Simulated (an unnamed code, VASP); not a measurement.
# One calculation of BeB3, two programs

File INCAR:

```
PREC     = Accurate       # precision mode
ENCUT    = 600            # plane-wave cutoff, eV
EDIFF    = 1E-6           # SCF threshold, eV
ISMEAR   = 0              # smearing method
SIGMA    = 0.1            # smearing width, eV
LREAL    = False          # projectors in reciprocal space
LASPH    = True           # aspherical terms in the spheres
NELM     = 80             # most SCF steps
ALGO     = Normal         # electronic algorithm
ISIF     = 3              # what is computed and relaxed
LWAVE    = False          # write WAVECAR
LCHARG   = False          # write CHGCAR
GGA      = PE             # functional
IBRION   = 2              # ionic algorithm
NSW      = 90             # ionic steps
EDIFFG   = -0.04          # ionic threshold
```

The input KPOINTS:

```
Automatic mesh
0
Gamma
  6 6 6
```

POSCAR

```
BeB3
1.0
    0.0000000000      2.9336361500      2.9336361500
    2.9336361500      0.0000000000      2.9336361500
    2.9336361500      2.9336361500      0.0000000000
Be B
2 6
Direct
    0.7500000000      0.7500000000      0.7500000000
    0.5000000000      0.5000000000      0.5000000000
    0.0000000000      0.0000000000      0.0000000000
    0.2500000000      0.2500000000      0.2500000000
    0.1250000000      0.1250000000      0.1250000000
    0.1250000000      0.1250000000      0.6250000000
    0.1250000000      0.6250000000      0.1250000000
    0.6250000000      0.1250000000      0.1250000000
```

Input for the unnamed code:

```yaml
crystal:
  lattice:
    - [0.0, 2.93363615, 2.93363615]
    - [2.93363615, 0.0, 2.93363615]
    - [2.93363615, 2.93363615, 0.0]
  atoms:
    - { symbol: Be, position: [0.75, 0.75, 0.75] }
    - { symbol: Be, position: [0.5, 0.5, 0.5] }
    - { symbol: B, position: [0.0, 0.0, 0.0] }
    - { symbol: B, position: [0.25, 0.25, 0.25] }
    - { symbol: B, position: [0.125, 0.125, 0.125] }
    - { symbol: B, position: [0.125, 0.125, 0.625] }
    - { symbol: B, position: [0.125, 0.625, 0.125] }
    - { symbol: B, position: [0.625, 0.125, 0.125] }
basis:
  ecutwfc: 420
kpoints:
  mp_grid: { grid: [6, 6, 6] }
hamiltonian:
  xc: pbe
scf:
  occupations: { method: gaussian, width: 0.1 }
  lower_state_search: "off"
output:
  forces: true
  stress: true
  eigenvalues: true
relax:
  adjacent_minimum: "off"
  f_tol: 0.04
  max_steps: 70
  cell: { stress_tol: 0.4 }
```

Alike in both runs: task relaxation of cell and atoms; functional PBE; k mesh 6 × 6 × 6; occupations gaussian, width 0.1 eV; no spin polarisation.

|  | VASP | unnamed code |
| --- | --- | --- |
| version | VASP 6.6.1 | unnamed code |
| potentials or method | VASP PAW PBE potentials, release 64 (Be, B) | scalar-relativistic, plane waves, PAW |
| plane-wave cutoff (eV) | 600 | 420 |
| valence electrons in the cell | 22 | 22 |

The unnamed code gave:

| Property | Result |
| --- | --- |
| gap on the k mesh at the Fermi level, each at its own relaxed structure (eV) | none |
| relaxed volume (Å³/atom) | 12.18 |
| relaxed cell length with the largest relative difference (Å) | 5.165 |
| energy change over the relaxation (meV/atom) | -2074 |

Task: Which values does VASP return?

Result: gap on the k mesh at the Fermi level, each at its own relaxed structure (eV): none; relaxed volume (Å³/atom): 12.15; relaxed cell length with the largest relative difference (Å): 5.161; energy change over the relaxation (meV/atom): -2081.

A gap of «none» marks a metal or a gap that the smearing closes.

Caveats: the volume moved by over 15 %.

Time and hardware:

- unnamed code: 12 s of wall time on 1 thread of an Intel Xeon Platinum 8375C (Ice Lake), started by `dft run input.yaml --threads 1 --pin off --max-ram 2048MiB --backend cpu --events-out ev --progress --plain --runs-dir out`.

Each time is that of a single run on a shared host, so it is rough. The unnamed code's time covers its whole relaxation, of 10 steps. The unnamed code was a development build.
